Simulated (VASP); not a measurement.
An input for Quantum ESPRESSO's pw.x (written as the equivalent of a VASP run, and not itself run):

```
&CONTROL
  calculation = 'vc-relax'
  pseudo_dir = './pseudo'
  outdir = './out'
  tprnfor = .true.
  tstress = .true.
  nstep = 50
  forc_conv_thr = 0.00039
/
&SYSTEM
  ibrav = 0
  nat = 8
  ntyp = 2
  ecutwfc = 86
  occupations = 'smearing'
  smearing = 'gaussian'
  degauss = 0.000735
  input_dft = 'revpbe'
/
&ELECTRONS
  conv_thr = 7.3e-08
  electron_maxstep = 100
/
&IONS
/
&CELL
/
ATOMIC_SPECIES
  Ga 69.723 Ga.upf
  Se 78.971 Se.upf
CELL_PARAMETERS angstrom
     3.7725700    0.0000000    0.0000000
    -1.8862850    3.2671410    0.0000000
     0.0000000    0.0000000   16.5256100
ATOMIC_POSITIONS crystal
  Ga   0.3363240  0.6698070  0.1766870
  Ga   0.6636360  0.3391090  0.8223570
  Ga   0.6712070  0.3390690  0.6759550
  Ga   0.3289790  0.6697990  0.3235520
  Se   0.3371000  0.6611700  0.6074410
  Se   0.6694690  0.3319950  0.3942930
  Se   0.6621070  0.3294260  0.1060780
  Se   0.3311790  0.6596240  0.8936370
K_POINTS automatic
  1 1 1 0 0 0
```

### Question
Write the VASP files for the same calculation (revPBE).

### Answer
Several could match; the one computed here: 
**POSCAR**
```
GaSe
1
    3.7725700000     0.0000000000     0.0000000000
   -1.8862850000     3.2671410000     0.0000000000
    0.0000000000     0.0000000000    16.5256100000
Ga Se
4 4
Direct
  0.3363240000   0.6698070000   0.1766870000
  0.6636360000   0.3391090000   0.8223570000
  0.6712070000   0.3390690000   0.6759550000
  0.3289790000   0.6697990000   0.3235520000
  0.3371000000   0.6611700000   0.6074410000
  0.6694690000   0.3319950000   0.3942930000
  0.6621070000   0.3294260000   0.1060780000
  0.3311790000   0.6596240000   0.8936370000
```

KPOINTS:
```
Automatic
0
G
 1 1 1
0 0 0
```

**INCAR**
```
ALGO = Normal
EDIFF = 1E-6
EDIFFG = -0.01
ENCUT = 180
GGA = RE
IBRION = 2
ISIF = 3
ISMEAR = 0
LASPH = .TRUE.
LCHARG = .FALSE.
LMAXMIX = 4
LREAL = .FALSE.
LWAVE = .FALSE.
NELM = 100
NSW = 50
PREC = Accurate
SIGMA = 0.01
SYSTEM = GaSe
```

POTCAR, in this order: Ga_d Se (PBE.64 set). Program: vasp_std.

The two are equivalent in intent, not identical: the potentials are each code's own (VASP's PAW set, PseudoDojo norm-conserving files in pw.x), so ENCUT and ecutwfc are chosen apart and not converted; conv_thr bounds pw.x's estimated SCF error, while EDIFF bounds the energy change between steps; forc_conv_thr acts on force components and is met together with etot_conv_thr.

The structure comes from a computed database's GaSe entry, a phase known from measurement. In the starting cell atoms are displaced from their ideal sites. This run relaxes it. The k-mesh is coarse (spacing up to 1.94 per Å, 2π included), so the numbers may not be converged in it. The run is one of a series of settings (EDIFFG = -0.01, ENCUT = 180, IBRION = 2, ISIF = 3, NSW = 50, KPOINTS 1×1×1 Γ-centred mesh against the base run), some of them coarse on purpose.
